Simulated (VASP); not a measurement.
Method: PBE GGA, VASP's PBE PAW potentials (set 64) (plane waves; VASP 6.6.1).

VASP input:

File KPOINTS:
```
Automatic mesh
0
Gamma
11 11 11
0 0 0
```

### INCAR
```
! general
SYSTEM  = Pb
PREC    = Low
ENCUT   = 400   ! plane-wave cut-off (eV)
LREAL   = .FALSE.   ! projection in real space or not
LASPH   = .TRUE.

! electronic loop
EDIFF   = 1E-6   ! SCF stop (eV)
NELM    = 100   ! most electronic steps
ALGO    = Normal   ! blocked Davidson
LMAXMIX = 4   ! l cut-off of mixed one-centre charges

! smearing
ISMEAR  = 1
SIGMA   = 0.1   ! width (eV)

! functional
GGA     = PE

! ions
ISIF    = 2

! output
LWAVE   = .FALSE.
LCHARG  = .FALSE.
```

### POSCAR
```
Pb
1.0
  0.0000000000   2.5422660000   2.4744460000
  2.4550720000   0.0000000000   2.4744460000
  2.4550720000   2.5422660000   0.0000000000
Pb
1
Direct
  0.0000000000   0.0000000000   0.0000000000
```

POTCAR, in this order: Pb_d (PBE.64 set). Program: vasp_std.

The run wrote:

File OUTCAR:
```
 ion  position               nearest neighbor table
   1  0.000  0.000  0.000-
  LATTYP: Found a face centered orthorhombic cell.
 ALAT       =     4.9101440000
 B/A-ratio  =     1.0078914183
 C/A-ratio  =     1.0355158627
 Subroutine PRICEL returns:
 Original cell was already a primitive cell.
 Subroutine GETGRP returns: Found  8 space group operations
The static configuration has the point symmetry D_2h.
The dynamic configuration has the point symmetry D_2h.
 Subroutine INISYM returns: Found  8 space group operations
 Subroutine IBZKPT returns following result:
 Found    216 irreducible k-points:

 Following reciprocal coordinates:
            Coordinates               Weight
  0.000000  0.000000  0.000000      1.000000
  0.090909  0.000000 -0.000000      8.000000
  0.181818  0.000000  0.000000      8.000000
  0.272727  0.000000  0.000000      8.000000
  0.363636  0.000000  0.000000      8.000000
  0.454545 -0.000000 -0.000000      8.000000
  0.090909  0.090909  0.000000      2.000000
  0.181818  0.090909  0.000000      8.000000
  0.272727  0.090909  0.000000      8.000000
  0.363636  0.090909  0.000000      8.000000
  0.454545  0.090909  0.000000      8.000000
 -0.454545  0.090909 -0.000000      8.000000
 -0.363636  0.090909  0.000000      8.000000
 -0.272727  0.090909 -0.000000      8.000000
 -0.181818  0.090909  0.000000      8.000000
 -0.090909  0.090909  0.000000      4.000000
  0.181818  0.181818  0.000000      2.000000
  0.272727  0.181818  0.000000      8.000000
  0.363636  0.181818  0.000000      8.000000
  0.454545  0.181818  0.000000      8.000000
 -0.454545  0.181818  0.000000      8.000000
 -0.363636  0.181818 -0.000000      8.000000
 -0.272727  0.181818  0.000000      8.000000
...
```

### OSZICAR
```
       N       E                     dE             d eps       ncg     rms          rms(c)
DAV:   1     0.949239390510E+02    0.94924E+02   -0.64354E+03  4821   0.123E+03
DAV:   2     0.733385876011E+00   -0.94191E+02   -0.92436E+02  4905   0.299E+02
DAV:   3    -0.347474455028E+01   -0.42081E+01   -0.41935E+01  5525   0.765E+01
DAV:   4    -0.356912600515E+01   -0.94381E-01   -0.94364E-01  5698   0.126E+01
DAV:   5    -0.357304153399E+01   -0.39155E-02   -0.39155E-02  6078   0.225E+00    0.518E-01
DAV:   6    -0.356440007653E+01    0.86415E-02   -0.14888E-02  5725   0.234E+00    0.261E-01
DAV:   7    -0.356234433069E+01    0.20557E-02   -0.66195E-03  5673   0.147E+00    0.913E-02
DAV:   8    -0.356230835050E+01    0.35980E-04   -0.39448E-04  5576   0.377E-01    0.102E-02
DAV:   9    -0.356230587825E+01    0.24722E-05   -0.10553E-05  6208   0.602E-02    0.497E-03
DAV:  10    -0.356230495034E+01    0.92791E-06   -0.99837E-07  3310   0.104E-02
   1 F= -.35623050E+01 E0= -.35623658E+01  d E =0.182423E-03
```

File OUTCAR:
```
------------------------ aborting loop because EDIFF is reached ----------------------------------------
  FORCE on cell =-STRESS in cart. coord.  units (eV):
  Direction    XX          YY          ZZ          XY          YZ          ZX
  --------------------------------------------------------------------------------------
  Total        0.3174848      0.1114872      0.2530889      0.0000000      0.0000000     -0.0000000
  in kB       16.4679814      5.7828564     13.1277581      0.0000000      0.0000000     -0.0000000
  external PRESSURE =      11.7928653 kB  Pullay stress =       0.0000000 kB
  volume of cell :       30.89
      direct lattice vectors                 reciprocal lattice vectors
     0.000000000  2.542266000  2.474446000    -0.203660015  0.196674935  0.202065432
     2.455072000  0.000000000  2.474446000     0.203660015 -0.196674935  0.202065432
     2.455072000  2.542266000  0.000000000     0.203660015  0.196674935 -0.202065432
 POSITION                                       TOTAL-FORCE (eV/Angst)
 -----------------------------------------------------------------------------------
      0.00000      0.00000      0.00000         0.000000      0.000000      0.000000
 -----------------------------------------------------------------------------------
    total drift:                               -0.000000     -0.000000     -0.000000
  FREE ENERGIE OF THE ION-ELECTRON SYSTEM (eV)
  ---------------------------------------------------
  free  energy   TOTEN  =        -3.5623049503 eV

  energy  without entropy=       -3.5624873733  energy(sigma->0) =       -3.56236576
```
(Selected blocks of OUTCAR.)

The compound is Pb in the fcc structure. The cell was not relaxed at this level and is strained from cubic to face-centred orthorhombic; its one atom sits on a lattice point. The run is one of a series of settings (PREC = Low against the base run), some of them coarse on purpose.
